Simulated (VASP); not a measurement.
# BF (P4_2/mmc) in VASP: a series of runs

The runs below take BF through relaxation of cell and atoms, single point, with PBE, HSE06+MBD.

All numbers are computed with VASP 6.6.1; they aren't measurements. Logs are shortened: lines on timing, memory, paths and dates and some standing lists are left out, and cuts for length are marked.

## Step 1: The structure

The structure is tetragonal, space group P4_2/mmc (No. 131). The conventional cell has a = 2.912 Å, b = 2.912 Å, c = 5.165 Å, α = 90.00°, β = 90.00°, γ = 90.00°. Around B (site symmetry mmm) lie 4 F at 1.95 Å. F (site symmetry -4m2) has 4 B at 1.95 Å as nearest neighbours.

The cell was built by a generator and needn't be a form met in nature.

## Step 2: Relaxation of cell and atoms, PBE

File INCAR:

```
PREC = Accurate
ENCUT = 600
EDIFF = 1E-6
ISMEAR = 0
SIGMA = 0.05
LREAL = False
LASPH = True
NELM = 100
ALGO = Fast
ISIF = 3
LWAVE = False
LCHARG = False
GGA = PE
IBRION = 2
NSW = 60
EDIFFG = -0.01
```

File KPOINTS:

```
regular mesh
0
Gamma
  9 9 5
```

File POSCAR:

```
BF
1.0
    2.9115261600      0.0000000000      0.0000000000
    0.0000000000      2.9115261600      0.0000000000
    0.0000000000      0.0000000000      5.1653836300
B F
2 2
Direct
    0.0000000000      0.5000000000      0.0000000000
    0.5000000000      0.0000000000      0.5000000000
    0.5000000000      0.5000000000      0.7500000000
    0.5000000000      0.5000000000      0.2500000000
```

Potentials or basis: VASP PAW PBE potentials, release 64 (B, F).

Command:

```console
$ cat potpaw_PBE.64/B/POTCAR potpaw_PBE.64/F/POTCAR > POTCAR
$ mpirun -np 1 vasp_std > vasp.out
```

OUTCAR:

```text
PREC = Accurate
   ENCUT = 600
   EDIFF = 1E-6
   ISMEAR = 0
   LREAL = False
   LASPH = True
   NELM = 100
   ISIF = 3
   GGA = PE
   IBRION = 2
   NSW = 60
   EDIFFG = -0.01

 ion  position               nearest neighbor table
   1  0.000  0.500  0.000-   3 1.95   4 1.95   3 1.95   4 1.95
   2  0.500  0.000  0.500-   3 1.95   4 1.95   3 1.95   4 1.95
   3  0.500  0.500  0.750-   1 1.95   2 1.95   2 1.95   1 1.95
   4  0.500  0.500  0.250-   1 1.95   2 1.95   2 1.95   1 1.95

  LATTYP: Found a simple tetragonal cell.
 ALAT       =     2.9115261600
 C/A-ratio  =     1.7741154797

  Lattice vectors:

 A1 = (   2.9115261600,   0.0000000000,   0.0000000000)
 A2 = (   0.0000000000,   2.9115261600,   0.0000000000)
 A3 = (   0.0000000000,   0.0000000000,   5.1653836300)

Analysis of symmetry for initial positions (statically):
=====================================================================
 Subroutine PRICEL returns:
 Original cell was already a primitive cell.

 Routine SETGRP: Setting up the symmetry group for a
 simple tetragonal supercell.

 Subroutine GETGRP returns: Found 16 space group operations
 (whereof  8 operations were pure point group operations)
 out of a pool of 16 trial point group operations.

The static configuration has the point symmetry D_2h.
 The point group associated with its full space group is D_4h.

Analysis of symmetry for dynamics (positions and initial velocities):
=====================================================================
 Subroutine PRICEL returns:
 Original cell was already a primitive cell.

 Routine SETGRP: Setting up the symmetry group for a
 simple tetragonal supercell.

 Subroutine GETGRP returns: Found 16 space group operations
 (whereof  8 operations were pure point group operations)
 out of a pool of 16 trial point group operations.

The dynamic configuration has the point symmetry D_2h.
 The point group associated with its full space group is D_4h.

 Subroutine INISYM returns: Found 16 space group operations
 (whereof  8 operations are pure point group operations),
 and found     1 'primitive' translations

----------------------------------------------------------------------------------------

                                     Primitive cell

  volume of cell :      43.7869

  direct lattice vectors                    reciprocal lattice vectors
     2.911526160  0.000000000  0.000000000     0.343462482  0.000000000  0.000000000
     0.000000000  2.911526160  0.000000000     0.000000000  0.343462482  0.000000000
     0.000000000  0.000000000  5.165383630     0.000000000  0.000000000  0.193596463

  length of vectors
     2.911526160  2.911526160  5.165383630     0.343462482  0.343462482  0.193596463

  position of ions in fractional coordinates (direct lattice)
     0.000000000  0.500000000  0.000000000
     0.500000000  0.000000000  0.500000000
     0.500000000  0.500000000  0.750000000
     0.500000000  0.500000000  0.250000000

  ion indices of the primitive-cell ions
   primitive index   ion index
                 1           1
                 2           2
                 3           3
                 4           4

----------------------------------------------------------------------------------------

 KPOINTS: regular mesh

Automatic generation of k-mesh.
 Grid dimensions read from file:
 generate k-points for:    9    9    5

 Generating k-lattice:

  Cartesian coordinates                     Fractional coordinates (reciprocal lattice)
     0.038162498  0.000000000  0.000000000     0.111111111  0.000000000  0.000000000
     0.000000000  0.038162498  0.000000000     0.000000000  0.111111111  0.000000000
     0.000000000  0.000000000  0.038719293     0.000000000  0.000000000  0.200000000

  Length of vectors
     0.038162498  0.038162498  0.038719293

  Shift w.r.t. Gamma in fractional coordinates (k-lattice)
     0.000000000  0.000000000  0.000000000

 Subroutine IBZKPT returns following result:
 ===========================================

 Found     45 irreducible k-points:

 Following reciprocal coordinates:
            Coordinates               Weight
  0.000000  0.000000  0.000000      1.000000
  0.111111  0.000000  0.000000      4.000000
  0.222222  0.000000  0.000000      4.000000
  0.333333  0.000000  0.000000      4.000000
  0.444444  0.000000  0.000000      4.000000
  0.111111  0.111111  0.000000      4.000000
[... 16 lines left out ...]
  0.333333  0.111111  0.200000     16.000000
  0.444444  0.111111  0.200000     16.000000
 [... further k-points ...]
   k-points           NKPTS =     45   k-points in BZ     NKDIM =     45   number of bands    NBANDS=     14
   number of dos      NEDOS =    301   number of ions     NIONS =      4
   total plane-waves  NPLWV =  24192
   dimension x,y,z NGX =    24 NGY =   24 NGZ =   42
   dimension x,y,z NGXF=    48 NGYF=   48 NGZF=   84
   ions per type =               2   2
   NGX,Y,Z   is equivalent  to a cutoff of  13.70, 13.70, 13.52 a.u.
   NGXF,Y,Z  is equivalent  to a cutoff of  27.41, 27.41, 27.04 a.u.
 SYSTEM =  unknown system
   PREC   = accura    normal or accurate (medium, high low for compatibility)
   ISTART =      0    job   : 0-new  1-cont  2-samecut
   ICHARG =      2    charge: 1-file 2-atom 10-const
   ISPIN  =      1    spin polarized calculation?
   LNONCOLLINEAR =      F non collinear calculations
   LSORBIT =      F    spin-orbit coupling
   LASPH  =      T    aspherical Exc in radial PAW
   ENCUT  =  600.0 eV  44.10 Ry    6.64 a.u.   5.82  5.82 10.32*2*pi/ulx,y,z
   NELM   =    100;   NELMIN=  2; NELMDL= -5     # of ELM steps
   EDIFF  = 0.1E-05   stopping-criterion for ELM
   LREAL  =      F    real-space projection
   EDIFFG = -.1E-01   stopping-criterion for IOM
   NSW    =     60    number of steps for IOM
   IBRION =      2    ionic relax: 0-MD 1-quasi-New 2-CG
   NFREE  =      1    steps in history (QN), initial steepest desc. (CG)
   ISIF   =      3    stress and relaxation
   ISYM   =      2    0-nonsym 1-usesym 2-fastsym
   POTIM  = 0.5000    time-step for ionic-motion
   TEBEG  =    0.0;   TEEND  =   0.0 temperature during run
   PSTRESS=    0.0 pullay stress
   NELECT =      20.0000    total number of electrons
   NUPDOWN=      -1.0000    fix difference up-down
   EMIN   =  10.00;   EMAX   =-10.00  energy-range for DOS
   EFERMI =   0.00;   METHOD = LEGACY
   ISMEAR =     0;   SIGMA  =   0.05  broadening in eV -4-tet -1-fermi 0-gaus
   EFERMI_NEDOS =   21; number of points for ismear=-14 and -15
   IALGO  =     68    algorithm
   IMIX   =      4    mixing-type and parameters
     AMIX     =   0.40;   BMIX     =  1.00
     AMIX_MAG =   1.60;   BMIX_MAG =  1.00
  volume/ion in A,a.u.               =      10.95        73.87
  Fermi-wavevector in a.u.,A,eV,Ry     =   1.260773  2.382515 21.627115  1.589548
  Thomas-Fermi vector in A             =   2.394266
   LORBIT       =      0    0 simple, 1 ext, 2 COOP (PROOUT), +10 PAW based schemes
   GGA     = PE    functional components
   LHFCALC =     F    Hartree Fock is set to
   AEXX    =    0.0000 exact exchange contribution
   IVDW    =     0    specifies the selected vdW correction
   LEPSILON=     F    determine dielectric tensor
   LRPA    =     F    only Hartree local field effects (RPA)
 conjugate gradient relaxation of ions
 non-spin polarized calculation
 RMM-DIIS sequential band-by-band and
 Gauss-broadening in eV      SIGMA  =   0.05
  energy-cutoff  :      600.00
  volume of cell :       43.79
 maximum number of plane-waves:      1478
 NGX is ok and might be reduce to    24
   NGX = 11   NGY = 11   NGZ = 21

--------------------------------------- Ionic step        1  -------------------------------------------

 number of electron      19.9999974 magnetization

 Free energy of the ion-electron system (eV)
  ---------------------------------------------------
  ext. energy  EPLUGINS =         0.00000000
  ---------------------------------------------------
  free energy    TOTEN  =       -13.53223106 eV

  energy without entropy =      -13.53110576  energy(sigma->0) =      -13.53166841

 E-fermi :   2.7926     XC(G=0):  -9.9973

 val. band max:        2.7926130993   @ k =   0.4444   0.4444   0.0000
 cond. band min:       2.8026110680   @ k =   0.4444   0.2222   0.0000
 fundamental gap:      0.0099979686
 Fermi energy:         2.7926168835

 k-point     1 :       0.0000    0.0000    0.0000
  band No.  band energies     occupation
      1     -23.2499      2.00000
      2     -22.6513      2.00000
      3      -7.8204      2.00000
      4      -4.2305      2.00000
      5      -4.2305      2.00000
      6      -3.6704      2.00000
      7      -3.3347      2.00000
      8      -3.3347      2.00000
      9      -2.4975      2.00000
     10       2.6476      1.99996
     11       3.8509      0.00000
     12       6.7759      0.00000
[... 905 lines left out ...]
  band No.  band energies     occupation
      1     -20.5507      2.00000
      2     -20.4401      2.00000
      3      -5.1195      2.00000
      4      -4.8696      2.00000
      5      -4.1305      2.00000
      6      -3.1612      2.00000
      7      -0.4006      2.00000
      8      -0.1981      2.00000
      9       0.6407      2.00000
     10       1.5401      2.00000
     11       3.1677      0.00002
     12       5.2939      0.00000
     13       8.2560      0.00000
     14      11.4510      0.00000

 [... further k-points ...]

[... ionic steps 4 to 9 ...]

--------------------------------------- Ionic step       10  -------------------------------------------

 number of electron      19.9999993 magnetization

------------------------ aborting loop because EDIFF is reached ----------------------------------------

  FORCE on cell =-STRESS in cart. coord.  units (eV):
  Direction    XX          YY          ZZ          XY          YZ          ZX
  --------------------------------------------------------------------------------------
  -------------------------------------------------------------------------------------
  Total        0.0806782      0.0806782     -0.0710482      0.0000000      0.0000000      0.0000000
  in kB        4.0460007      4.0460007     -3.5630598      0.0000000      0.0000000      0.0000000
  external PRESSURE =       1.5096472 kB  Pullay stress =       0.0000000 kB
[... 61 lines left out ...]
  energy  without entropy=      -15.2610332304  energy(sigma->0) =      -15.26103323

--------------------------------------- Ionic step       12  -------------------------------------------

 number of electron      19.9999992 magnetization

 Free energy of the ion-electron system (eV)
  ---------------------------------------------------
  ext. energy  EPLUGINS =         0.00000000
  ---------------------------------------------------
  free energy    TOTEN  =       -15.26115399 eV

  energy without entropy =      -15.26115399  energy(sigma->0) =      -15.26115399

 E-fermi :   4.4904     XC(G=0): -11.5921

 val. band max:        4.3207738023   @ k =   0.0000   0.0000   0.0000
 cond. band min:       4.6711023562   @ k =   0.4444   0.0000   0.2000
 fundamental gap:      0.3503285539
 Fermi energy:         4.4903888363

 k-point     1 :       0.0000    0.0000    0.0000
  band No.  band energies     occupation
      1     -21.2522      2.00000
      2     -20.9865      2.00000
      3      -7.8251      2.00000
      4      -3.9249      2.00000
      5      -2.4943      2.00000
      6       0.8453      2.00000
      7       0.8453      2.00000
      8       1.0612      2.00000
      9       1.0612      2.00000
     10       4.3208      2.00000
     11       7.3581      0.00000
     12      11.5594      0.00000
[... 424 lines left out ...]
  FREE ENERGIE OF THE ION-ELECTRON SYSTEM (eV)
  ---------------------------------------------------
  free  energy   TOTEN  =       -15.2611539895 eV

  energy  without entropy=      -15.2611539871  energy(sigma->0) =      -15.26115399

 reached required accuracy - stopping structural energy minimisation
```

Wall time 94 s (1 thread of Intel Xeon 6975P-C (Granite Rapids), shared host); peak memory 0.18 GiB.

What came out:

```yaml
Free_energy: -15.2612 eV
Relaxed_volume: 7.99 Å³/atom
Relaxed_cell: a = 2.258 Å, b = 2.258 Å, c = 6.272 Å, α = 90.00°, β = 90.00°, γ = 90.00°
Space_group_after_relaxing_to_0.05_Å: P4_2/mmc (No. 131)
Energy_gained_by_relaxing: 432.2 meV/atom
Ionic_steps: 12
Pressure_after_relaxing: 0.1 GPa
Band_gap_on_the_k_mesh: 0.35 eV, indirect (least direct gap 0.99 eV)
```

The path:
```tsv
step	energy change (eV)	largest force (eV/Å)	pressure (GPa)	volume (Å³)
1	0.0000	0.0000	-1.83	43.79
2	-0.3144	0.0000	-4.58	42.92
3	-1.1735	0.0000	-11.23	39.50
4	-0.1625	0.0000	5.63	30.02
5	-1.4380	0.0000	-13.41	37.63
6	-1.5038	0.0000	-14.07	36.62
7	-1.6489	0.0000	-6.39	33.02
8	-1.6489	0.0000	-6.45	33.04
9	-1.7238	0.0000	-1.45	32.20
10	-1.7288	0.0000	0.15	31.95
11	-1.7288	0.0000	0.38	31.92
12	-1.7289	0.0000	0.11	31.98
```

Final structure:
```cif
data_structure
_symmetry_space_group_name_H-M 'P 1'
_symmetry_Int_Tables_number 1
_cell_length_a 2.2579
_cell_length_b 2.2579
_cell_length_c 6.2722
_cell_angle_alpha 90.000
_cell_angle_beta 90.000
_cell_angle_gamma 90.000
_cell_volume 31.98
loop_
_atom_site_label
_atom_site_type_symbol
_atom_site_fract_x
_atom_site_fract_y
_atom_site_fract_z
_atom_site_occupancy
B1 B 0.00000 0.50000 0.00000 1
B2 B 0.50000 0.00000 0.50000 1
F1 F 0.50000 0.50000 0.75000 1
F2 F 0.50000 0.50000 0.25000 1
```

Levels at points of the mesh, in eV from the valence-band top:
```
           k point  band 8  band 9  band 10  band 11  band 12  band 13
(0.00, 0.00, 0.00)   -3.26   -3.26     0.00     3.04     7.24     8.81
```

Caveat: the volume moved by over 15 % at a fixed basis, so the end points are rough; an odd mesh through Γ misses points on the zone boundary, where band edges often lie. PBE gaps usually lie below the measured ones, often by a third to a half.

## Step 3: Single point, HSE06+MBD

File run.py:

```python
from ase.calculators.vasp import Vasp
from ase.dft.bandgap import bandgap
from ase.io import read

atoms = read('BF.cif')
calc = Vasp(
    directory='calc',
    xc='hse06',
    pp='PBE',
    setups={'base': 'minimal', 'B': '_s', 'F': '_s'},
    prec='Accurate',
    encut=400,
    ediff=1e-07,
    ismear=-5,
    sigma=0.05,
    lreal=False,
    lasph=True,
    nelm=100,
    algo='Normal',
    isif=2,
    lwave=False,
    lcharg=False,
    precfock='Fast',
    ivdw=202,
    kpts=[5, 5, 3],
    gamma=True,
)
atoms.calc = calc

print('energy (eV):', atoms.get_potential_energy())
print('free energy (eV):', atoms.get_potential_energy(force_consistent=True))
print('forces (eV/A):')
print(atoms.get_forces())
print('stress (eV/A^3, Voigt):', atoms.get_stress())
print('Fermi level (eV):', calc.get_fermi_level())
gap, top, bottom = bandgap(calc)
print('band gap (eV):', gap, 'from (spin, k, band)', top, 'to', bottom)
```

File BF.cif:

```cif
data_BF
_cell_length_a 2.91152616
_cell_length_b 2.91152616
_cell_length_c 5.16538363
_cell_angle_alpha 90.00000000
_cell_angle_beta 90.00000000
_cell_angle_gamma 90.00000000
_space_group_name_H-M_alt 'P1'
_space_group_name_Hall 'P 1'
_space_group_IT_number 1
loop_
_space_group_symop_operation_xyz
'x,y,z'
loop_
_atom_site_label
_atom_site_type_symbol
_atom_site_symmetry_multiplicity
_atom_site_Wyckoff_symbol
_atom_site_fract_x
_atom_site_fract_y
_atom_site_fract_z
_atom_site_occupancy
B1 B 1 a 0.0000000000 0.5000000000 0.0000000000 1
B2 B 1 a 0.5000000000 0.0000000000 0.5000000000 1
F1 F 1 a 0.5000000000 0.5000000000 0.7500000000 1
F2 F 1 a 0.5000000000 0.5000000000 0.2500000000 1
```

Potentials or basis: VASP PAW PBE potentials, release 64 (B_s, F_s).

Command:

```console
$ python run.py
```

Standard output:

```text
energy (eV): -17.5155828
free energy (eV): -17.5155828
forces (eV/A):
[[ 0.  0. -0.]
 [ 0.  0. -0.]
 [-0.  0.  0.]
 [ 0.  0. -0.]]
stress (eV/A^3, Voigt): [ 0.07605666  0.07605666 -0.07591094 -0.         -0.          0.        ]
Fermi level (eV): 2.89727438
band gap (eV): 1.0418000000000003 from (spin, k, band) (0, np.int64(5), np.int64(9)) to (0, np.int64(5), np.int64(10))
```

OUTCAR:

```text
ENCUT = 400.000000
   HFSCREEN = 0.200000
   EDIFF = 1.00e-07
   GGA = PE
   PREC = Accurate
   PRECFOCK = Fast
   ISIF = 2
   ISMEAR = -5
   NELM = 100
[... 446 lines left out ...]
      1.45576      0.00000      2.58269         0.000000      0.000000     -0.000000
      1.45576      1.45576      3.87404        -0.000000      0.000000      0.000000
      1.45576      1.45576      1.29135         0.000000      0.000000     -0.000000
 -----------------------------------------------------------------------------------
    total drift:                                0.000001     -0.000000      0.000000

  FREE ENERGIE OF THE ION-ELECTRON SYSTEM (eV)
  ---------------------------------------------------
  free  energy   TOTEN  =       -17.5155827954 eV

  energy  without entropy=      -17.5155827954  energy(sigma->0) =      -17.51558280
```

INCAR:

```text
ENCUT = 400.000000
HFSCREEN = 0.200000
SIGMA = 0.050000
EDIFF = 1.00e-07
ALGO = Normal
GGA = PE
PREC = Accurate
PRECFOCK = Fast
ISIF = 2
ISMEAR = -5
NELM = 100
IVDW = 202
LASPH = .TRUE.
LCHARG = .FALSE.
LHFCALC = .TRUE.
LWAVE = .FALSE.
LREAL = .FALSE.
```

It took 2 min on 1 thread of Intel Xeon 6975P-C (Granite Rapids), shared host; peak memory 0.23 GiB.

Results:

* Free energy: -17.5156 eV
* Pressure: -4.1 GPa
* Band gap on the k mesh: 1.04 eV, direct
* Hirshfeld charges: B +0.13; F -0.13 e
* Dispersion energy per atom: -0.098 eV

Stress tensor (GPa, compression positive):
```
-12.19   0.00   0.00
  0.00 -12.19   0.00
  0.00   0.00  12.16
```

Caveat: the k mesh is coarse (spacing up to 0.43 Å⁻¹), so the values aren't converged, least of all with exact exchange; the PAW data sets were made with another functional, which shifts forces and pressure a little; an odd mesh through Γ misses points on the zone boundary, where band edges often lie.

## Step 4: The reference run

An earlier run on the cell as given: functional PBE; potentials or basis VASP PAW PBE potentials, release 64 (B, F); cutoff 520 eV; k mesh 9 × 9 × 5; occupations fermi-dirac, width 0.05 eV; no spin polarisation.

- Pressure: -1.7 GPa
- Band gap on the k mesh: none (metal or under the smearing width)

## Step 5: Overview

| task | level | potentials or basis | cell | k mesh | cutoff (eV) | smearing | grid for exact exchange (PRECFOCK) | screening parameter | mesh quality | gap on the mesh (eV) | pressure (GPa) |
| --- | --- | --- | --- | --- | --- | --- | --- | --- | --- | --- | --- |
| relaxation of cell and atoms | PBE | VASP PAW PBE potentials, release 64 (B, F) | relaxed | 9 × 9 × 5 | 600 | gaussian 0.05 eV | - | - | not flagged | 0.35 | 0.1 |
| single point | HSE06+MBD | VASP PAW PBE potentials, release 64 (B_s, F_s) | as given | 5 × 5 × 3 | 400 | tetrahedron | Fast | 0.200000 1/A | coarse | 1.04 | -4.1 |
| single point | PBE | VASP PAW PBE potentials, release 64 (B, F) | as given | 9 × 9 × 5 | 520 | fermi-dirac 0.05 eV | - | - | not flagged | none | -1.7 |

Alike in all rows: no spin polarisation.

Caveats: some runs use coarse meshes; an odd mesh through Γ misses points on the zone boundary, where band edges often lie (some runs); the volume moved by over 15 % at a fixed basis, so the end points are rough (some runs); the PAW data sets were made with another functional, which shifts forces and pressure a little (some runs).

Total energies depend on the potentials used, so only differences within one code and one set of settings carry meaning.
